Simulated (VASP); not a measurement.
All values below come from modified Becke-Johnson potential (mBJ), VASP's PBE PAW potentials (set 64) (plane waves; VASP).

VASP input:

File POSCAR:
```
Ge2Si6
1
    5.5310964821    -0.0005670603    -0.0005670603
   -0.0005670603     5.5310964821    -0.0005670603
   -0.0005670603    -0.0005670603     5.5310964821
Si Ge
6 2
Direct
  0.9969750538   0.0028828879   0.0028828879
  0.2530249462   0.2471171121   0.2471171121
  0.5028828879   0.4969750538   0.0028828879
  0.7471171121   0.7530249462   0.2471171121
  0.5028828879   0.0028828879   0.4969750538
  0.7471171121   0.2471171121   0.7530249462
  0.9967839803   0.4967839803   0.4967839803
  0.2532160197   0.7532160197   0.7532160197
```

### KPOINTS_OPT
```
k-points along high-symmetry lines
9
Line-mode
Reciprocal
  0.000000   0.000000   0.000000 ! GAMMA
  0.500000   0.500000   0.500000 ! T

  0.500000   0.500000   0.500000 ! T
  0.500000   0.500000   0.500000 ! H_2

  0.500000  -0.500000   0.500000 ! H_0
  0.500000   0.000000   0.000000 ! L

  0.500000   0.000000   0.000000 ! L
  0.000000   0.000000   0.000000 ! GAMMA

  0.000000   0.000000   0.000000 ! GAMMA
  0.500000  -0.500000   0.000000 ! S_0

  0.500000   0.000000   0.500000 ! S_2
  0.500000   0.000000   0.500000 ! F

  0.500000   0.000000   0.500000 ! F
  0.000000   0.000000   0.000000 ! GAMMA
```

### INCAR
```
SYSTEM = Ge2Si6
PREC = Accurate
ENCUT = 400
EDIFF = 1E-6
NELM = 200
ALGO = Normal
LREAL = .FALSE.
LASPH = .TRUE.
ISMEAR = 0
SIGMA = 0.05
METAGGA = MBJ
LMIXTAU = .TRUE.
LMAXMIX = 4
LWAVE = .FALSE.
LCHARG = .FALSE.
ISIF = 0
```

### KPOINTS
```
Automatic mesh
0
Gamma
4 4 4
0 0 0
```

POTCAR, in this order: Si Ge_d (PBE.64 set). Program: vasp_std. Read from the step before: WAVECAR.

What VASP printed:

**OUTCAR**
```
 ion  position               nearest neighbor table
   1  0.997  0.003  0.003-   4 2.38   6 2.38   2 2.38   8 2.41
   2  0.253  0.247  0.247-   3 2.38   5 2.38   1 2.38   7 2.41
   3  0.503  0.497  0.003-   2 2.38   6 2.38   4 2.38   8 2.41
   4  0.747  0.753  0.247-   1 2.38   5 2.38   3 2.38   7 2.41
   5  0.503  0.003  0.497-   2 2.38   4 2.38   6 2.38   8 2.41
   6  0.747  0.247  0.753-   1 2.38   3 2.38   5 2.38   7 2.41
   7  0.997  0.497  0.497-   6 2.41   4 2.41   2 2.41   8 2.46
   8  0.253  0.753  0.753-   5 2.41   3 2.41   1 2.41   7 2.46
  LATTYP: Found a trigonal (rhomboedric) cell.
 ALAT       =     5.5310965402
 COS(alpha) =    -0.0002050339
 Subroutine PRICEL returns:
 Original cell was already a primitive cell.
 Subroutine GETGRP returns: Found 12 space group operations
The static configuration has the point symmetry C_1h.
 The point group associated with its full space group is D_3d.
The dynamic configuration has the point symmetry C_1h.
 Subroutine INISYM returns: Found 12 space group operations
 Subroutine IBZKPT returns following result:
 Found     13 irreducible k-points:

 Following reciprocal coordinates:
            Coordinates               Weight
  0.000000  0.000000  0.000000      1.000000
  0.250000  0.000000  0.000000      6.000000
  0.500000  0.000000  0.000000      3.000000
  0.250000  0.250000  0.000000      6.000000
  0.500000  0.250000  0.000000     12.000000
 -0.250000  0.250000  0.000000      6.000000
  0.500000  0.500000  0.000000      3.000000
  0.250000  0.250000  0.250000      2.000000
  0.500000  0.250000  0.250000      6.000000
 -0.250000  0.250000  0.250000      6.000000
  0.500000  0.500000  0.250000      6.000000
 -0.250000  0.500000  0.250000      6.000000
  0.500000  0.500000  0.500000      1.000000
   k-points           NKPTS =     13   k-points in BZ     NKDIM =     13   number of bands    NBANDS=     31
   number of dos      NEDOS =    301   number of ions     NIONS =      8
   total plane-waves  NPLWV =  46656
...
```

### OSZICAR
```
       N       E                     dE             d eps       ncg     rms          rms(c)
DAV:   1     0.362327303183E+03    0.36233E+03   -0.87895E+00   855   0.263E+01    0.478E+00
DAV:   2     0.362486834197E+03    0.15953E+00   -0.23878E+00   806   0.929E+00    0.295E+00
DAV:   3     0.363448504794E+03    0.96167E+00   -0.27582E-01   898   0.355E+00    0.174E+00
DAV:   4     0.364761113946E+03    0.13126E+01   -0.28318E-01   813   0.247E+00    0.414E-01
DAV:   5     0.364972719116E+03    0.21161E+00   -0.17166E-01   813   0.215E+00    0.228E-01
DAV:   6     0.365079967377E+03    0.10725E+00   -0.27103E-02   848   0.924E-01    0.180E-01
DAV:   7     0.365133600102E+03    0.53633E-01   -0.57806E-03   925   0.417E-01    0.147E-01
DAV:   8     0.365258616472E+03    0.12502E+00   -0.63686E-03   950   0.421E-01    0.508E-02
DAV:   9     0.365236645670E+03   -0.21971E-01   -0.50606E-03   876   0.379E-01    0.301E-02
DAV:  10     0.365242353217E+03    0.57075E-02   -0.99714E-05   996   0.798E-02    0.221E-02
DAV:  11     0.365256541255E+03    0.14188E-01   -0.18674E-05   830   0.256E-02    0.806E-03
DAV:  12     0.365266116691E+03    0.95754E-02   -0.10703E-05   856   0.214E-02    0.204E-03
DAV:  13     0.365267647557E+03    0.15309E-02   -0.28605E-06   796   0.103E-02    0.180E-03
DAV:  14     0.365268578847E+03    0.93129E-03   -0.24852E-07   620   0.403E-03    0.117E-03
DAV:  15     0.365269652939E+03    0.10741E-02   -0.27222E-07   592   0.312E-03    0.660E-04
DAV:  16     0.365270137611E+03    0.48467E-03   -0.10740E-07   599   0.217E-03    0.806E-04
DAV:  17     0.365269727803E+03   -0.40981E-03   -0.32963E-08   606   0.135E-03    0.243E-04
DAV:  18     0.365270005721E+03    0.27792E-03   -0.34457E-08   578   0.112E-03    0.484E-04
DAV:  19     0.365269544123E+03   -0.46160E-03   -0.25511E-08   550   0.988E-04    0.157E-04
DAV:  20     0.365269729666E+03    0.18554E-03   -0.12835E-08   550   0.781E-04    0.125E-04
DAV:  21     0.365269581768E+03   -0.14790E-03   -0.23863E-09   557   0.391E-04    0.882E-05
DAV:  22     0.365269615798E+03    0.34031E-04   -0.57343E-10   536   0.202E-04    0.430E-05
DAV:  23     0.365269631181E+03    0.15382E-04   -0.10149E-10   529   0.896E-05    0.193E-05
DAV:  24     0.365269628659E+03   -0.25217E-05   -0.44671E-11   522   0.496E-05    0.268E-05
DAV:  25     0.365269670127E+03    0.41467E-04   -0.71384E-11   515   0.490E-05    0.208E-05
DAV:  26     0.365269660954E+03   -0.91724E-05   -0.82280E-11   522   0.601E-05    0.376E-06
DAV:  27     0.365269659801E+03   -0.11532E-05   -0.11088E-11   522   0.233E-05    0.223E-06
DAV:  28     0.365269657468E+03   -0.23332E-05   -0.40081E-12   522   0.104E-05    0.196E-06
DAV:  29     0.365269656732E+03   -0.73525E-06   -0.73584E-13   522   0.565E-06
   1 F= 0.36526966E+03 E0= 0.36526966E+03  d E =-.210278E-15
       N       E                     dE             ncg
       N       E                     dE             ncg
       N       E                     dE             ncg
       N       E                     dE             ncg
       N       E                     dE             ncg
```

OUTCAR:
```
------------------------ aborting loop because EDIFF is reached ----------------------------------------
  volume of cell :      169.21
      direct lattice vectors                 reciprocal lattice vectors
     5.531096482 -0.000567060 -0.000567060     0.180795982  0.000018538  0.000018538
    -0.000567060  5.531096482 -0.000567060     0.000018538  0.180795982  0.000018538
    -0.000567060 -0.000567060  5.531096482     0.000018538  0.000018538  0.180795982
 POSITION                                       TOTAL-FORCE (eV/Angst)
 -----------------------------------------------------------------------------------
      5.51436      0.01538      0.01538        -0.192596      0.195048      0.195048
      1.39923      1.36654      1.36654         0.192596     -0.195048     -0.195048
      2.78121      2.74853      0.01538         0.195048     -0.192596      0.195048
      4.13181      4.16449      1.36598        -0.195048      0.192596     -0.195048
      2.78121      0.01538      2.74853         0.195048      0.195048     -0.192596
      4.13181      1.36598      4.16449        -0.195048     -0.195048      0.192596
      5.51274      2.74691      2.74691        -0.122438     -0.122438     -0.122438
      1.39971      4.16554      4.16554         0.122438      0.122438      0.122438
 -----------------------------------------------------------------------------------
    total drift:                               -0.000000      0.000000     -0.000000
  FREE ENERGIE OF THE ION-ELECTRON SYSTEM (eV)
  ---------------------------------------------------
  free  energy   TOTEN  =       365.2696567324 eV

  energy  without entropy=      365.2696567324  energy(sigma->0) =      365.26965673

     CMBJ =    1.0000

     CMBJA=   -0.0120

     CMBJB=    1.0230

     CMBJE=    0.5000

    CMBJ =    1.1549
```
(Selected blocks of OUTCAR.)

File OUTCAR:
```
 val. band max:        5.0377498698   @ k =   0.0000   0.0000   0.0000

 cond. band min:       6.1173966881   @ k =   0.0000   0.0000   0.0000


 Fermi energy:         5.3040737787

 k-point     1 :       0.0000    0.0000    0.0000
  band No.  band energies     occupation
      1     -19.5709      2.00000
      2     -19.4774      2.00000
      3     -19.4774      2.00000
      4     -19.4448      2.00000
      5     -19.4448      2.00000
      6     -19.4169      2.00000
      7     -19.4169      2.00000
      8     -19.3765      2.00000
      9     -19.3765      2.00000
     10     -19.3494      2.00000
     11      -6.8283      2.00000
     12      -3.1392      2.00000
     13      -3.0923      2.00000
     14      -2.6978      2.00000
     15      -2.6978      2.00000
     16      -2.6943      2.00000
     17      -2.6943      2.00000
     18       2.1579      2.00000
     19       2.2111      2.00000
     20       2.2111      2.00000
     21       2.3389      2.00000
     22       2.3389      2.00000
     23       2.3519      2.00000
     24       4.9985      2.00000
     25       4.9985      2.00000
     26       5.0377      2.00000
     27       6.1174      0.00000
     28       6.1440      0.00000
     29       6.5822      0.00000
     30       6.5822      0.00000
     31       6.6076      0.00000

 k-point     2 :       0.2500    0.0000    0.0000
  band No.  band energies     occupation
      1     -19.5709      2.00000
      2     -19.4774      2.00000
      3     -19.4774      2.00000
      4     -19.4449      2.00000
      5     -19.4447      2.00000
      6     -19.4171      2.00000
      7     -19.4168      2.00000
      8     -19.3764      2.00000
      9     -19.3764      2.00000
     10     -19.3495      2.00000
     11      -6.5685      2.00000
     12      -4.5395      2.00000
     13      -2.9435      2.00000
     14      -2.8863      2.00000
     15      -2.6380      2.00000
     16      -2.6331      2.00000
     17      -0.8152      2.00000
...
```

mBJ is a potential without an energy functional, so only the levels count. The band edges printed are those of the 4×4×4 mesh. The 8-atom cell folds diamond's X points onto Γ, so the conduction band minimum at Γ doesn't show a truly direct gap, and silicon-like valleys, which lie a little off X, fall between the mesh points and can be somewhat lower.

The structure was generated: Ge2Si6 was put into an ordered model structure (R-3m), which need not be its known phase. It was relaxed first. The cell's shape comes from a PBE relaxation.
